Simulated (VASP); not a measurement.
Level of theory: PBEsol GGA, VASP's PBE PAW potentials (set 64) (plane waves; VASP).

VASP input:

**POSCAR**
```
NaF
4.630
  0.0000000000   0.5000000000   0.5000000000
  0.5000000000   0.0000000000   0.5000000000
  0.5000000000   0.5000000000   0.0000000000
Na F
1 1
Cart
  0.0000000000   0.0000000000   0.0000000000
  0.5000000000   0.5000000000   0.5161987041
```

INCAR:
```
! general
SYSTEM = NaF
PREC   = Accurate
ENCUT  = 600
LREAL  = F   ! projection in real space or not
LASPH  = T   ! aspherical one-centre terms

! electronic loop
EDIFF  = 1E-7
NELM   = 100
ALGO   = Normal   ! blocked Davidson

! smearing
ISMEAR = 0   ! Gaussian
SIGMA  = 0.05

! functional
GGA    = PS

! ions
ISIF   = 2   ! forces and stress, cell fixed

! output
LWAVE  = F
LCHARG = F
```

### KPOINTS
```
Automatic mesh
0
Gamma
10 10 10
0 0 0
```

POTCAR, in this order: Na_pv F (PBE.64 set). Program: vasp_std.

Output of the run:

File OSZICAR:
```
       N       E                     dE             d eps       ncg     rms          rms(c)
DAV:   1     0.119029839003E+03    0.11903E+03   -0.89836E+03  2270   0.171E+03
DAV:   2    -0.261998065498E+01   -0.12165E+03   -0.11300E+03  2415   0.386E+02
DAV:   3    -0.946050052204E+01   -0.68405E+01   -0.68181E+01  2559   0.928E+01
DAV:   4    -0.953437162062E+01   -0.73871E-01   -0.73860E-01  2499   0.101E+01
DAV:   5    -0.953518877321E+01   -0.81715E-03   -0.81714E-03  2562   0.110E+00    0.491E+00
DAV:   6    -0.878022150474E+01    0.75497E+00   -0.32418E+00  2727   0.186E+01    0.183E+00
DAV:   7    -0.876488308144E+01    0.15338E-01   -0.30523E-02  2277   0.267E+00    0.102E+00
DAV:   8    -0.876346039573E+01    0.14227E-02   -0.25648E-02  2307   0.439E+00    0.128E-01
DAV:   9    -0.876411757422E+01   -0.65718E-03   -0.41896E-03  2589   0.742E-01    0.882E-02
DAV:  10    -0.876402014740E+01    0.97427E-04   -0.72950E-04  2379   0.382E-01    0.103E-02
DAV:  11    -0.876402331568E+01   -0.31683E-05   -0.33042E-05  2487   0.157E-01    0.440E-03
DAV:  12    -0.876402360998E+01   -0.29431E-06   -0.42769E-06  2706   0.378E-02    0.279E-03
DAV:  13    -0.876402355830E+01    0.51684E-07   -0.73835E-07  2415   0.978E-03
   1 F= -.87640236E+01 E0= -.87640236E+01  d E =-.423909E-14
```

### OUTCAR
```
------------------------ aborting loop because EDIFF is reached ----------------------------------------
  FORCE on cell =-STRESS in cart. coord.  units (eV):
  Direction    XX          YY          ZZ          XY          YZ          ZX
  --------------------------------------------------------------------------------------
  Total       -0.0252817     -0.0252817      0.0761730      0.0000000      0.0000000      0.0000000
  in kB       -1.6324267     -1.6324267      4.9184564      0.0000000      0.0000000      0.0000000
  external PRESSURE =       0.5512010 kB  Pullay stress =       0.0000000 kB
  volume of cell :       24.81
      direct lattice vectors                 reciprocal lattice vectors
     0.000000000  2.315000000  2.315000000    -0.215982721  0.215982721  0.215982721
     2.315000000  0.000000000  2.315000000     0.215982721 -0.215982721  0.215982721
     2.315000000  2.315000000  0.000000000     0.215982721  0.215982721 -0.215982721
 POSITION                                       TOTAL-FORCE (eV/Angst)
 -----------------------------------------------------------------------------------
      0.00000      0.00000      0.00000         0.000000      0.000000      0.177308
      2.31500      2.31500      2.39000         0.000000      0.000000     -0.177308
 -----------------------------------------------------------------------------------
    total drift:                               -0.000000     -0.000000     -0.000160
  FREE ENERGIE OF THE ION-ELECTRON SYSTEM (eV)
  ---------------------------------------------------
  free  energy   TOTEN  =        -8.7640235583 eV

  energy  without entropy=       -8.7640235583  energy(sigma->0) =       -8.76402356
```
(Selected blocks of OUTCAR.)

### OUTCAR
```
 val. band max:       -2.1705239688   @ k =   0.0000   0.0000   0.0000

 cond. band min:       4.0066452753   @ k =   0.0000   0.0000   0.0000


 Fermi energy:        -1.9269037774

 k-point     1 :       0.0000    0.0000    0.0000
  band No.  band energies     occupation
      1     -21.2470      2.00000
      2     -20.9239      2.00000
      3     -20.9239      2.00000
      4     -20.9083      2.00000
      5      -2.1707      2.00000
      6      -2.1705      2.00000
      7      -2.1705      2.00000
      8       4.0066      0.00000
      9      16.7021      0.00000
     10      16.7111      0.00000
     11      16.7111      0.00000

 k-point     2 :       0.1000    0.0000    0.0000
  band No.  band energies     occupation
      1     -21.3729      2.00000
      2     -20.9259      2.00000
      3     -20.9251      2.00000
      4     -20.7680      2.00000
      5      -2.3728      2.00000
      6      -2.1956      2.00000
      7      -2.1953      2.00000
      8       4.3681      0.00000
      9      15.3809      0.00000
     10      16.8604      0.00000
     11      16.8662      0.00000

 k-point     3 :       0.2000    0.0000    0.0000
  band No.  band energies     occupation
      1     -21.5590      2.00000
      2     -20.9290      2.00000
      3     -20.9283      2.00000
      4     -20.5460      2.00000
      5      -2.8357      2.00000
      6      -2.2606      2.00000
      7      -2.2602      2.00000
      8       5.2950      0.00000
      9      13.6074      0.00000
     10      17.2476      0.00000
     11      17.2545      0.00000

 k-point     4 :       0.3000    0.0000    0.0000
  band No.  band energies     occupation
      1     -21.7103      2.00000
      2     -20.9327      2.00000
      3     -20.9322      2.00000
      4     -20.3498      2.00000
      5      -3.3211      2.00000
      6      -2.3399      2.00000
      7      -2.3395      2.00000
      8       6.5027      0.00000
      9      12.1054      0.00000
...
```

The compound is NaF in the rock salt structure. This cell was strained or had an atom moved on purpose.
